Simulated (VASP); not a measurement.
Energy against volume of NbN (rock salt). These are LDA (Ceperley-Alder, Perdew-Zunger), VASP's LDA PAW potentials (set 64) (plane waves; VASP 6.6.1) values and carry that method's errors. Settings: 520 eV cut-off, 14×14×14 Γ-centred mesh, first-order Methfessel-Paxton smearing of 0.10 eV, potentials Nb_sv N.

| V (Å³/atom) | E (eV/atom) |
|---|---|
| 10.017 | -11.40860 |
| 10.327 | -11.41997 |
| 10.636 | -11.41090 |
| 10.946 | -11.38446 |

Task: Fit these four points and predict the energy of the run at 9.707 Å³/atom.

Result: A cubic in V^(−2/3), the third-order Birch-Murnaghan form, passes through the four points with V0 = 10.34 Å³/atom and B0 = 351 GPa, and gives -11.3730 eV/atom there. The run gave -11.3733 eV/atom, -0.2 meV/atom from the fit; all five points give B0 = 350 GPa.

The compound is NbN in the rock salt structure, the cubic δ form, which competes with hexagonal ones. It was relaxed first.
